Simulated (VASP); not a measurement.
The input files of a VASP run:

### INCAR
```
ALGO = Normal
EDIFF = 1E-6
EDIFFG = -0.01
ENCUT = 400
IBRION = 2
ISIF = 3
ISMEAR = 0
LASPH = T
LCHARG = F
LMAXMIX = 4
LMIXTAU = T
LREAL = F
LWAVE = F
METAGGA = R2SCAN
NELM = 100
NSW = 60
PREC = Accurate
SIGMA = 0.05
SYSTEM = CuCl
```

File KPOINTS:
```
kpoints
0
G
  8 8 8
```

**POSCAR**
```
CuCl
1.0
  0.0000000000   2.7050000000   2.7050000000
  2.7050000000   0.0000000000   2.7050000000
  2.7050000000   2.7050000000   0.0000000000
Cu Cl
1 1
Cartesian
  0.0000000000   0.0000000000   0.0000000000
  1.3525000000   1.3525000000   1.3525000000
```

POTCAR, in this order: Cu Cl (PBE.64 set). Program: vasp_std.

Task: Write an equivalent input for the unnamed code.

Result: One equivalent input (not run):
Unnamed-code input:
```yaml
crystal:
  lattice:
    - [0.0000000, 2.7050000, 2.7050000]
    - [2.7050000, 0.0000000, 2.7050000]
    - [2.7050000, 2.7050000, 0.0000000]
  atoms:
    - { symbol: Cu, position: [0.0000000, 0.0000000, 0.0000000] }
    - { symbol: Cl, position: [0.2500000, 0.2500000, 0.2500000] }
kpoints:
  mp_grid: { grid: [8, 8, 8] }
hamiltonian:
  xc: r2scan
  pseudopotentials: { kind: paw }
scf:
  occupations: { method: gaussian, width: 0.05 }
  max_iter: 100
relax:
  max_steps: 60
  f_tol: 0.01
  cell: {}
output: { forces: true, stress: true, eigenvalues: true }
```
The two are equivalent in intent, not identical: each code has its own PAW files, so the cut-off isn't converted (ENCUT is set for VASP's; basis.ecutwfc is left out, and the unnamed code then takes the one that its files recommend); the unnamed code stops its SCF on the density residual and VASP on the energy change (EDIFF).

The compound is CuCl in the zinc blende structure. This run relaxes it. Symmetry was kept, so distortions that lower it aren't found.
